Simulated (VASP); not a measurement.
VASP runs on CeO$_{2}$ (space group Fm-3m) share one base input (PBE GGA, plane waves, VASP's PBE PAW potentials (set 64)) and change the settings named in each case.

**KPOINTS**
```
Automatic mesh
0
Gamma
7 7 7
0 0 0
```

**INCAR**
```
GGA = PE   ! PBE
LWAVE = .False.
ENCUT = 400
LCHARG = .False.
ALGO = Normal
PREC = Accurate
LASPH = .True.   ! aspherical one-centre terms
LREAL = .False.
NELM = 100
ISIF = 2   ! forces and stress, cell fixed
ISMEAR = -1
EDIFF = 1E-6
SIGMA = 0.01   ! width (eV)
LMAXMIX = 6
SYSTEM = CeO2
```

### POSCAR
```
CeO2
1.0
  0.0000000000   2.7432930000   2.7432930000
  2.7432930000   0.0000000000   2.7432930000
  2.7432930000   2.7432930000   0.0000000000
Ce O
1 2
Cart
  0.0000000000   0.0000000000   0.0000000000
  1.3716465000   1.3716465000   1.3716465000
  4.1149395000   4.1149395000   4.1149395000
```

POTCAR, in this order: Ce O (PBE.64 set). Program: vasp_std.

| change | E(σ→0) (eV/atom) | pressure (GPa) |
|---|---|---|
| base run | -8.7568 | -6.97 |
| GGA = PS | -9.1769 | -13.38 |
| GGA_COMPAT = .FALSE., LNONCOLLINEAR = .TRUE., LSORBIT = .TRUE., MAGMOM = 0.0 0.0 0.0 0.0 0.0 0.0 0.0 0.0 0.0, program vasp_ncl | -8.8678 | -6.97 |
| KPOINTS 5×5×5 Γ-centred mesh | -8.7572 | -6.97 |
| LDAU = .TRUE., LDAUJ = 0 0, LDAUL = 3 -1, LDAUTYPE = 2, LDAUU = 2.0 0 | -8.4818 | -5.53 |
 Energies of different potentials or functionals have different zeros.  At this cut-off the pressure may carry a Pulay error.

The structure comes from a computed database's CeO2 entry; how it stands against other phases isn't given here. The cell was not relaxed at this level, its lattice was scaled by up to 2.5 %. The run is not spin-polarised, so no magnetic state was tried.
